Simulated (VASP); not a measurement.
VASP runs on NaTaO3 (space group Pm-3m) share one base input (PBEsol GGA, plane waves, VASP's PBE PAW potentials (set 64)) and change the settings named in each case.

File POSCAR:
```
NaTaO3
4.0386610
  1.0000000000   0.0000000000   0.0000000000
  0.0000000000   1.0000000000   0.0000000000
  0.0000000000   0.0000000000   1.0000000000
Na Ta O
1 1 3
Direct
  0.0000000000   0.0000000000   0.0000000000
  0.5000000000   0.5000000000   0.5000000000
  0.5000000000   0.0000000000   0.5000000000
  0.0000000000   0.5000000000   0.5000000000
  0.5000000000   0.5000000000   0.0000000000
```

INCAR:
```
SYSTEM = NaTaO3
PREC = Accurate
ENCUT = 400
EDIFF = 1E-6
NELM = 100
ALGO = Normal
LREAL = .FALSE.
LASPH = .TRUE.
ISMEAR = 0
SIGMA = 0.01
GGA = PS
LMAXMIX = 6
LWAVE = .FALSE.
LCHARG = .FALSE.
ISIF = 2
```

KPOINTS:
```
Automatic mesh
0
Gamma
6 6 6
0 0 0
```

POTCAR, in this order: Na_pv Ta_pv O (PBE.64 set). Program: vasp_std.

| change | E(σ→0) (eV/atom) | pressure (GPa) |
|---|---|---|
| base run | -8.5620 | -16.70 |
| GGA removed, POTCAR Na_pv Ta_pv O (LDA.64 set) | -8.9281 | -20.38 |
| GGA_COMPAT = .FALSE., LNONCOLLINEAR = .TRUE., LSORBIT = .TRUE., MAGMOM = 0.0 0.0 0.0 0.0 0.0 0.0 0.0 0.0 0.0 0.0 0.0 0.0 0.0 0.0 0.0, program vasp_ncl | -8.6835 | -16.49 |
| KPOINTS 5×5×5 Γ-centred mesh | -8.5606 | -16.73 |
| LDAU = .TRUE., LDAUJ = 0 0 0, LDAUL = -1 2 -1, LDAUTYPE = 2, LDAUU = 0 2.0 0 | -8.2485 | -14.94 |
 Energies of different potentials or functionals have different zeros.  Unless said otherwise, spin-orbit coupling is left out, though it shifts the bands of the heavy elements here. At 400 eV the pressure can carry a Pulay error.

Left out are runs that ran out of time, are held back, or changed the cell or the kind of run, fixed moments of cells without a moment, rows past the twelfth, gaps on odd meshes, pressures of charged cells and columns that move by less than the noise.

The structure comes from a computed database's NaTaO3 entry (Pm-3m); how it stands against other phases isn't given here. The cell was not relaxed at this level, its lattice was scaled by up to 2.5 %.
